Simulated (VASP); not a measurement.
# A VASP study of SiNi3 (LDA): structure first, properties next, part 6 of 7

What structure does SiNi3 take at this level, and what are its properties? The start is a computed cell from the Materials Project.

VASP 6.6.1, plane waves and PAW; the level of theory is named at each step.

Still holding for the runs below: This run allows spin, but its moments start at zero, where symmetry between the spins tends to hold them, although Ni can carry a moment.

So far. Step 12 (Density of states (LDA)): The finer mesh and the other smearing move the Fermi level by -0.00 eV from the 8×8×8 run, a small shift, which tests the Fermi level alone. Of the states within 0.3 eV of the Fermi level, the largest shares in the PAW spheres are Ni d 96 %. The rest lies in smaller channels or between the spheres. Step 13 (Volume scan with LDA, volume scale 0.94): The pressure here is 18.49 GPa.

## 14. Volume scan with LDA, volume scale 0.96

Level of this step: LDA, zero-moment start; plane waves and PAW (Si, Ni) (VASP).

INCAR

```
SYSTEM = SiNi3
PREC = Accurate
ENCUT = 400
EDIFF = 1E-06
NELM = 100
ISMEAR = 1
SIGMA = 0.2
LREAL = .FALSE.
ALGO = Normal
GGA = CA
NBANDS = 25
ISPIN = 2
MAGMOM = -0 0 0 0
LASPH = .TRUE.
LMAXMIX = 4
LORBIT = 11
LWAVE = .FALSE.
LCHARG = .FALSE.
KPAR = 8
ISIF = 2
```

POSCAR

```
SiNi3
1.0
    3.3804948576      0.0000000000      0.0000000000
    0.0000000000      3.3804948576      0.0000000000
    0.0000000000      0.0000000000      3.3804948576
Si Ni
1 3
Direct
    0.0000000000      0.0000000000      0.0000000000
    0.0000000000      0.5000000000      0.5000000000
    0.5000000000      0.5000000000      0.0000000000
    0.5000000000      0.0000000000      0.5000000000
```

KPOINTS

```
Automatic mesh
0
Gamma
8 8 8
0 0 0
```

PAW data sets: Si and Ni (LDA family, release 64).

Command:

```bash
$ mpirun -np 8 vasp_std
```

Log:

```text
[... set-up lines as in an earlier step ...]
 entering main loop
       N       E                     dE             d eps       ncg     rms          rms(c)
DAV:   1     0.175030564197E+03    0.17503E+03   -0.12908E+04  3564   0.155E+03
DAV:   2    -0.223514613116E+02   -0.19738E+03   -0.18535E+03  3509   0.304E+02
DAV:   3    -0.316560890868E+02   -0.93046E+01   -0.90220E+01  4051   0.872E+01
DAV:   4    -0.318173345222E+02   -0.16125E+00   -0.16097E+00  4006   0.105E+01
DAV:   5    -0.318224131252E+02   -0.50786E-02   -0.50778E-02  4390   0.175E+00    0.224E+01
DAV:   6    -0.307790002536E+02    0.10434E+01   -0.30379E+01  4067   0.102E+02    0.151E+01
DAV:   7    -0.280044936868E+02    0.27745E+01   -0.10108E+01  4083   0.564E+01    0.513E+00
DAV:   8    -0.278774269590E+02    0.12707E+00   -0.32820E-01  4534   0.582E+00    0.131E+00
DAV:   9    -0.278653465857E+02    0.12080E-01   -0.14783E-02  5303   0.133E+00    0.491E-01
DAV:  10    -0.278631962457E+02    0.21503E-02   -0.16338E-03  4481   0.369E-01    0.116E-01
DAV:  11    -0.278631981959E+02   -0.19502E-05   -0.22208E-04  4466   0.175E-01    0.402E-02
DAV:  12    -0.278631935819E+02    0.46140E-05   -0.19368E-05  3699   0.433E-02    0.203E-02
DAV:  13    -0.278631912239E+02    0.23580E-05   -0.37331E-06  4086   0.163E-02    0.102E-02
DAV:  14    -0.278631904775E+02    0.74635E-06   -0.96061E-07  1958   0.150E-02
   1 F= -.27863190E+02 E0= -.27863434E+02  d E =0.729921E-03  mag=     0.0000
```

It took 8.6 s on 8 MPI ranks of AMD EPYC 7R43, shared host; peak memory 1 GiB.

From OUTCAR (step 14):

```text
   ENCUT  =  400.0 eV  29.40 Ry    5.42 a.u.   5.51  5.51  5.51*2*pi/ulx,y,z

   NELECT =      34.0000    total number of electrons

 E-fermi :  12.1540

 spin component 1
 k-point     1 :       0.0000    0.0000    0.0000
  band No.  band energies     occupation
    ...
     12      11.2047      1.00000
     13      11.2047      1.00000
     14      11.4677      1.00001
     15      11.4677      1.00001
     16      11.8447      1.02555
     17      12.2117      0.26668
     18      12.2117      0.26668
     19      12.2117      0.26668
     20      18.0624      0.00000
     21      19.0958      0.00000
    ...

 k-point     2 :       0.1250    0.0000    0.0000
  band No.  band energies     occupation
    ...
     12      11.2704      1.00000
     13      11.2704      1.00000
     14      11.4611      1.00001
     15      11.4712      1.00001
     16      11.7548      1.00811
     17      12.2119      0.26575
     18      12.6278     -0.00203
     19      12.6278     -0.00203
     20      18.3312      0.00000
     21      19.0270      0.00000
    ...

  Total        2.7899203      2.7899203      2.7899203     -0.0000000      0.0000000     -0.0000000
  in kB      115.7075076    115.7075076    115.7075076     -0.0000000      0.0000000     -0.0000000
  external PRESSURE =     115.7075076 kB  Pullay stress =       0.0000000 kB

 POSITION                                       TOTAL-FORCE (eV/Angst)
 -----------------------------------------------------------------------------------
      0.00000      0.00000      0.00000         0.000000      0.000000      0.000000
      0.00000      1.69025      1.69025         0.000000      0.000000      0.000000
      1.69025      1.69025      0.00000         0.000000      0.000000      0.000000
      1.69025      0.00000      1.69025         0.000000      0.000000      0.000000
 -----------------------------------------------------------------------------------
    total drift:                                0.000000     -0.000000     -0.000000

  FREE ENERGIE OF THE ION-ELECTRON SYSTEM (eV)
  ---------------------------------------------------
  free  energy   TOTEN  =       -27.8631904775 eV

  energy  without entropy=      -27.8639203987  energy(sigma->0) =      -27.86343378

 magnetization (x)
# of ion       s       p       d       tot
------------------------------------------
    1        0.000   0.000   0.000   0.000
    2       -0.000  -0.000   0.000   0.000
    3       -0.000  -0.000   0.000   0.000
    4       -0.000  -0.000   0.000   0.000
--------------------------------------------------
tot         -0.000   0.000   0.000   0.000

[... 4 parts as in an earlier step ...]

[... 17 further parts left out ...]
```

Numbers from this step:

- free energy (TOTEN): -27.86 eV
- energy at zero smearing: -27.86 eV
- Fermi energy: 12.15 eV
- pressure: 11.57 GPa

The pressure falls from 18.49 to 11.57 GPa.

The run ends at a pressure of 11.57 GPa.

## 15. Volume scan with LDA, volume scale 0.98

INCAR is that of step 14.

POSCAR

```
SiNi3
1.0
    3.4038093520      0.0000000000      0.0000000000
    0.0000000000      3.4038093520      0.0000000000
    0.0000000000      0.0000000000      3.4038093520
Si Ni
1 3
Direct
    0.0000000000      0.0000000000      0.0000000000
    0.0000000000      0.5000000000      0.5000000000
    0.5000000000      0.5000000000      0.0000000000
    0.5000000000      0.0000000000      0.5000000000
```

KPOINTS is that of step 14.

Command:

```bash
$ mpirun -np 8 vasp_std
```

Log:

```text
[... set-up lines as in an earlier step ...]
 entering main loop
       N       E                     dE             d eps       ncg     rms          rms(c)
DAV:   1     0.176156946409E+03    0.17616E+03   -0.12936E+04  3596   0.155E+03
DAV:   2    -0.224071731078E+02   -0.19856E+03   -0.18675E+03  3501   0.301E+02
DAV:   3    -0.316733540719E+02   -0.92662E+01   -0.89814E+01  3970   0.866E+01
DAV:   4    -0.318415730751E+02   -0.16822E+00   -0.16788E+00  4063   0.107E+01
[...]
DAV:  12    -0.279089990150E+02    0.31599E-05   -0.20726E-05  3667   0.426E-02    0.217E-02
DAV:  13    -0.279089957634E+02    0.32516E-05   -0.44095E-06  4365   0.184E-02    0.104E-02
DAV:  14    -0.279089950104E+02    0.75303E-06   -0.12269E-06  1947   0.171E-02
   1 F= -.27908995E+02 E0= -.27909303E+02  d E =0.923260E-03  mag=     0.0000
```

Run time: 8.4 s. Hardware: 8 MPI ranks; peak memory 1.1 GiB.

Parts of OUTCAR (step 15):

```text
  Total        1.3285683      1.3285683      1.3285683      0.0000000     -0.0000000     -0.0000000
  in kB       53.9757629     53.9757629     53.9757629      0.0000000     -0.0000000     -0.0000000
  external PRESSURE =      53.9757629 kB  Pullay stress =       0.0000000 kB

 POSITION                                       TOTAL-FORCE (eV/Angst)
 -----------------------------------------------------------------------------------
      0.00000      0.00000      0.00000         0.000000      0.000000      0.000000
      0.00000      1.70190      1.70190         0.000000      0.000000      0.000000
      1.70190      1.70190      0.00000         0.000000      0.000000      0.000000
      1.70190      0.00000      1.70190         0.000000      0.000000      0.000000
 -----------------------------------------------------------------------------------
    total drift:                                0.000000     -0.000000     -0.000000

  FREE ENERGIE OF THE ION-ELECTRON SYSTEM (eV)
  ---------------------------------------------------
  free  energy   TOTEN  =       -27.9089950104 eV

  energy  without entropy=      -27.9099182699  energy(sigma->0) =      -27.90930276

 magnetization (x)
# of ion       s       p       d       tot
------------------------------------------
    1       -0.000  -0.000   0.000  -0.000
    2        0.000   0.000   0.000   0.000
    3        0.000   0.000   0.000   0.000
    4        0.000   0.000   0.000   0.000
--------------------------------------------------
tot          0.000   0.000   0.000   0.000

[... 1 part as in an earlier step ...]

[... 2 further parts left out ...]
[key lines of the parts left out:]
E-fermi :  11.8105
```

The pressure falls from 11.57 to 5.40 GPa.

The run ends at a pressure of 5.40 GPa.

## 16. Volume scan with LDA, volume scale 1

INCAR is that of step 15.

POSCAR

```
SiNi3
1.0
    3.4268087615      0.0000000000      0.0000000000
    0.0000000000      3.4268087615      0.0000000000
    0.0000000000      0.0000000000      3.4268087615
Si Ni
1 3
Direct
    0.0000000000      0.0000000000      0.0000000000
    0.0000000000      0.5000000000      0.5000000000
    0.5000000000      0.5000000000      0.0000000000
    0.5000000000      0.0000000000      0.5000000000
```

KPOINTS is that of step 15.

Command:

```bash
$ mpirun -np 8 vasp_std
```

Log:

```text
[... set-up lines as in an earlier step ...]
 entering main loop
       N       E                     dE             d eps       ncg     rms          rms(c)
[... 14 cycles as in an earlier step ...]
   1 F= -.27925466E+02 E0= -.27925848E+02  d E =0.114703E-02  mag=    -0.0000
```

It took 10 s on 8 MPI ranks; peak memory 1 GiB.

OUTCAR, selected parts (step 16):

```text
[... 7 parts as in an earlier step ...]

[... 1 further part left out ...]
[key lines of the parts left out:]
E-fermi :  11.4807
```

The pressure falls from 5.40 to -0.08 GPa, so it vanishes between these two volumes.

## 17. Volume scan with LDA, volume scale 1.02

INCAR is that of step 16.

POSCAR

```
SiNi3
1.0
    3.4495035206      0.0000000000      0.0000000000
    0.0000000000      3.4495035206      0.0000000000
    0.0000000000      0.0000000000      3.4495035206
Si Ni
1 3
Direct
    0.0000000000      0.0000000000      0.0000000000
    0.0000000000      0.5000000000      0.5000000000
    0.5000000000      0.5000000000      0.0000000000
    0.5000000000      0.0000000000      0.5000000000
```

KPOINTS is that of step 16.

Command:

```bash
$ mpirun -np 8 vasp_std
```

Log:

```text
[... set-up lines as in an earlier step ...]
 entering main loop
       N       E                     dE             d eps       ncg     rms          rms(c)
DAV:   1     0.178344494177E+03    0.17834E+03   -0.12926E+04  3556   0.153E+03
DAV:   2    -0.221168473985E+02   -0.20046E+03   -0.18853E+03  3509   0.303E+02
DAV:   3    -0.316355234988E+02   -0.95187E+01   -0.91517E+01  4037   0.875E+01
DAV:   4    -0.318003602309E+02   -0.16484E+00   -0.16458E+00  4060   0.106E+01
[...]
DAV:  12    -0.279155704651E+02    0.19158E-05   -0.38618E-05  3840   0.606E-02    0.209E-02
DAV:  13    -0.279155686263E+02    0.18388E-05   -0.41387E-06  4333   0.195E-02    0.977E-03
DAV:  14    -0.279155680141E+02    0.61218E-06   -0.81260E-07  1938   0.113E-02
   1 F= -.27915568E+02 E0= -.27916034E+02  d E =0.139908E-02  mag=     0.0000
```

The job ended after 11 s (8 MPI ranks; peak memory 1 GiB; 78 s of CPU time).

OUTCAR, selected parts (step 17):

```text
  Total       -1.2687763     -1.2687763     -1.2687763     -0.0000000      0.0000000     -0.0000000
  in kB      -49.5251585    -49.5251585    -49.5251585     -0.0000000      0.0000000     -0.0000000
  external PRESSURE =     -49.5251585 kB  Pullay stress =       0.0000000 kB

 POSITION                                       TOTAL-FORCE (eV/Angst)
 -----------------------------------------------------------------------------------
      0.00000      0.00000      0.00000         0.000000      0.000000      0.000000
      0.00000      1.72475      1.72475         0.000000      0.000000      0.000000
      1.72475      1.72475      0.00000         0.000000      0.000000      0.000000
      1.72475      0.00000      1.72475         0.000000      0.000000      0.000000
 -----------------------------------------------------------------------------------
    total drift:                                0.000000     -0.000000     -0.000000

  FREE ENERGIE OF THE ION-ELECTRON SYSTEM (eV)
  ---------------------------------------------------
  free  energy   TOTEN  =       -27.9155680141 eV

  energy  without entropy=      -27.9169670930  energy(sigma->0) =      -27.91603437

 magnetization (x)
# of ion       s       p       d       tot
------------------------------------------
    1        0.000   0.000   0.000   0.000
    2       -0.000   0.000   0.000   0.000
    3       -0.000   0.000   0.000   0.000
    4       -0.000   0.000   0.000   0.000
--------------------------------------------------
tot         -0.000   0.000   0.000   0.000

[... 1 part as in an earlier step ...]

[... 2 further parts left out ...]
[key lines of the parts left out:]
E-fermi :  11.1639
```

The pressure falls from -0.08 to -4.95 GPa.

The run ends at a pressure of -4.95 GPa.

## 18. Volume scan with LDA, volume scale 1.04

INCAR is that of step 17.

POSCAR

```
SiNi3
1.0
    3.4719035218      0.0000000000      0.0000000000
    0.0000000000      3.4719035218      0.0000000000
    0.0000000000      0.0000000000      3.4719035218
Si Ni
1 3
Direct
    0.0000000000      0.0000000000      0.0000000000
    0.0000000000      0.5000000000      0.5000000000
    0.5000000000      0.5000000000      0.0000000000
    0.5000000000      0.0000000000      0.5000000000
```

KPOINTS is that of step 17.

Command:

```bash
$ mpirun -np 8 vasp_std
```

Log:

```text
[... set-up lines as in an earlier step ...]
 entering main loop
       N       E                     dE             d eps       ncg     rms          rms(c)
DAV:   1     0.171275542667E+03    0.17128E+03   -0.12736E+04  3572   0.152E+03
DAV:   2    -0.229053564619E+02   -0.19418E+03   -0.18304E+03  3500   0.298E+02
DAV:   3    -0.315860285083E+02   -0.86807E+01   -0.83814E+01  4081   0.840E+01
DAV:   4    -0.317406126612E+02   -0.15458E+00   -0.15432E+00  4110   0.101E+01
[...]
DAV:  12    -0.278822560872E+02    0.18516E-05   -0.37779E-05  3784   0.583E-02    0.223E-02
DAV:  13    -0.278822539091E+02    0.21781E-05   -0.46697E-06  4565   0.214E-02    0.968E-03
DAV:  14    -0.278822533107E+02    0.59839E-06   -0.79638E-07  1948   0.108E-02
   1 F= -.27882253E+02 E0= -.27882813E+02  d E =0.167971E-02  mag=     0.0000
```

Wall time 9.8 s (8 MPI ranks); peak memory 1 GiB; 71 s of CPU time.

Parts of OUTCAR (step 18):

```text
  Total       -2.4352968     -2.4352968     -2.4352968      0.0000000      0.0000000      0.0000000
  in kB      -93.2308256    -93.2308256    -93.2308256      0.0000000      0.0000000      0.0000000
  external PRESSURE =     -93.2308256 kB  Pullay stress =       0.0000000 kB

 POSITION                                       TOTAL-FORCE (eV/Angst)
 -----------------------------------------------------------------------------------
      0.00000      0.00000      0.00000         0.000000      0.000000      0.000000
      0.00000      1.73595      1.73595         0.000000      0.000000      0.000000
      1.73595      1.73595      0.00000         0.000000      0.000000      0.000000
      1.73595      0.00000      1.73595         0.000000      0.000000      0.000000
 -----------------------------------------------------------------------------------
    total drift:                                0.000000     -0.000000     -0.000000

  FREE ENERGIE OF THE ION-ELECTRON SYSTEM (eV)
  ---------------------------------------------------
  free  energy   TOTEN  =       -27.8822533107 eV

  energy  without entropy=      -27.8839330251  energy(sigma->0) =      -27.88281322

 magnetization (x)
# of ion       s       p       d       tot
------------------------------------------
    1        0.000   0.000   0.000   0.000
    2       -0.000   0.000  -0.000  -0.000
    3       -0.000   0.000  -0.000  -0.000
    4       -0.000   0.000  -0.000  -0.000
--------------------------------------------------
tot         -0.000   0.000  -0.000  -0.000

[... 1 part as in an earlier step ...]

[... 2 further parts left out ...]
[key lines of the parts left out:]
E-fermi :  10.8594
```

The pressure falls from -4.95 to -9.32 GPa.

The run ends at a pressure of -9.32 GPa.

## 19. Volume scan with LDA, volume scale 1.06

A prediction first. A parabola through the 6 pressures of evenly scaled cells so far, P = -0.10 -260.0 t +647 t² GPa with t = ln(V/V₁) and V₁ the volume at scale 1, gives -13.05 GPa at t = +0.0583.

INCAR is that of step 18.

POSCAR

```
SiNi3
1.0
    3.4940181532      0.0000000000      0.0000000000
    0.0000000000      3.4940181532      0.0000000000
    0.0000000000      0.0000000000      3.4940181532
Si Ni
1 3
Direct
    0.0000000000      0.0000000000      0.0000000000
    0.0000000000      0.5000000000      0.5000000000
    0.5000000000      0.5000000000      0.0000000000
    0.5000000000      0.0000000000      0.5000000000
```

KPOINTS is that of step 18.

Command:

```bash
$ mpirun -np 8 vasp_std
```

Log:

```text
[... set-up lines as in an earlier step ...]
 entering main loop
       N       E                     dE             d eps       ncg     rms          rms(c)
DAV:   1     0.175205415167E+03    0.17521E+03   -0.12812E+04  3524   0.151E+03
DAV:   2    -0.223575574566E+02   -0.19756E+03   -0.18581E+03  3508   0.301E+02
DAV:   3    -0.314978396420E+02   -0.91403E+01   -0.88342E+01  4083   0.865E+01
DAV:   4    -0.316583913814E+02   -0.16055E+00   -0.16026E+00  4026   0.103E+01
[...]
DAV:  12    -0.278281970563E+02    0.31704E-05   -0.45216E-05  4020   0.708E-02    0.178E-02
DAV:  13    -0.278281959689E+02    0.10874E-05   -0.37207E-06  4090   0.165E-02    0.852E-03
DAV:  14    -0.278281955364E+02    0.43249E-06   -0.63472E-07  1886   0.697E-03
   1 F= -.27828196E+02 E0= -.27828859E+02  d E =0.198889E-02  mag=    -0.0000
```

Run time: 11 s. Hardware: 8 MPI ranks; peak memory 1.1 GiB; 83 s of CPU time.

From OUTCAR (step 19):

```text
  Total       -3.5105913     -3.5105913     -3.5105913     -0.0000000     -0.0000000     -0.0000000
  in kB     -131.8607011   -131.8607011   -131.8607011     -0.0000000     -0.0000000     -0.0000000
  external PRESSURE =    -131.8607011 kB  Pullay stress =       0.0000000 kB

 POSITION                                       TOTAL-FORCE (eV/Angst)
 -----------------------------------------------------------------------------------
      0.00000      0.00000      0.00000         0.000000      0.000000      0.000000
      0.00000      1.74701      1.74701         0.000000      0.000000      0.000000
      1.74701      1.74701      0.00000         0.000000      0.000000      0.000000
      1.74701      0.00000      1.74701         0.000000      0.000000      0.000000
 -----------------------------------------------------------------------------------
    total drift:                                0.000000     -0.000000     -0.000000

  FREE ENERGIE OF THE ION-ELECTRON SYSTEM (eV)
  ---------------------------------------------------
  free  energy   TOTEN  =       -27.8281955364 eV

  energy  without entropy=      -27.8301844285  energy(sigma->0) =      -27.82885850

 magnetization (x)
# of ion       s       p       d       tot
------------------------------------------
    1       -0.000  -0.000   0.000  -0.000
    2       -0.000  -0.000   0.000  -0.000
    3       -0.000  -0.000   0.000  -0.000
    4       -0.000  -0.000   0.000  -0.000
--------------------------------------------------
tot         -0.000  -0.000   0.000  -0.000

[... 1 part as in an earlier step ...]

[... 2 further parts left out ...]
[key lines of the parts left out:]
E-fermi :  10.5664
```

The pressure falls from -9.32 to -13.19 GPa. The parabola predicted -13.05 GPa, +0.14 GPa off.

## 20. Comparing the runs

Times are for 8 MPI ranks of AMD EPYC 7R43, shared host. Results by setting:

```csv
no.,volume scale,energy above the lowest point (meV/atom),pressure (GPa),time,memory (GiB)
1,0.94,35.22,18.49,8.8 s,1.0
2,0.96,15.6,11.57,8.6 s,1.0
3,0.98,4.14,5.398,8.4 s,1.1
4,1,0,-0.07893,10 s,1.0
5,1.02,2.45,-4.953,11 s,1
6,1.04,10.76,-9.323,9.8 s,1.0
7,1.06,24.25,-13.19,11 s,1.1
```

## 21. Fit for LDA

This step: Birch-Murnaghan fit, LDA; plane waves and PAW (VASP 6.6.1).

This step runs nothing: it gathers the runs above.

Numbers from this step:

```
pressure derivative of the bulk modulus : 4.618
r.m.s. error of the fit                 : 1.46e-5 eV/atom
minimum inside the sampled range        : yes
bulk modulus                            : 257.8 GPa
equilibrium volume of the fit           : 10.08 Å³/atom
```

Table of energy above the fitted minimum by volume:

```csv
volume (Å³/atom),energy above the fitted minimum (eV/atom)
9.457,0.0352
9.658,0.0156
9.859,0.00415
10.060,1.8e-5
10.261,0.00247
10.463,0.0108
10.664,0.0243
```

The fitted volume lies +0.22 % from the relaxed one. At a finite cutoff and mesh the minimum of the energy and the zero of the stress don't quite coincide, and the relaxation stops at a threshold.

(Continued in part 7 of 7.)

[Lines on the potential files, build, host, timing and source positions are cut from VASP's logs without a mark.]

[Logs are printed without paths, hosts, clocks, repeated set-up lines and the standing remarks that a program may print on its own settings, such as how far it seeks lower states.]

[Hosts, paths, dates, database ids (printed as entryN), source tags and the programs' standing remarks are cut or masked in the printed files.]

[A measured line is paired with the nearest computed mode of its activity, which favours agreement.]

[In band tables of VASP the shares of atoms and orbitals are scaled to a sum of 1 inside the atoms' spheres.]
